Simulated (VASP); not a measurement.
A 63-atom supercell of Si (diamond) holds N on the Si site with a neighbouring Si vacancy in charge state -1. It is relaxed twice: without spin polarisation (so with no moment, and with levels near the Fermi level partly filled by the smearing), and spin-polarised with the total moment held at 2 μB. The numbers are results of PBE GGA, VASP's PBE PAW potentials (set 64) (plane waves; VASP), not measurements. Numerical set-up: PREC = Normal, LREAL = Auto, ISYM = 0, NELECT = 254.0, EDIFF = 1E-5, 400 eV cut-off, 1×1×1 Γ-centred mesh, Gaussian smearing of 0.050 eV, potentials Si N.

The cell is charged, with a uniform compensating background. The supercell is sampled at Γ alone, which is coarse: total energies, pressure and levels can be off, energies of defects by several tenths of an eV.

Which of the two states lies lower in this cell, and by how much?

The state with 2 μB lies lower, by 0.08 eV. That is less than the error that sampling at Γ alone can bring, and a spin-polarised state with zero total moment was not tried, so these runs do not settle the ground state's spin.

The cell is a supercell with a defect, built from Si (diamond).
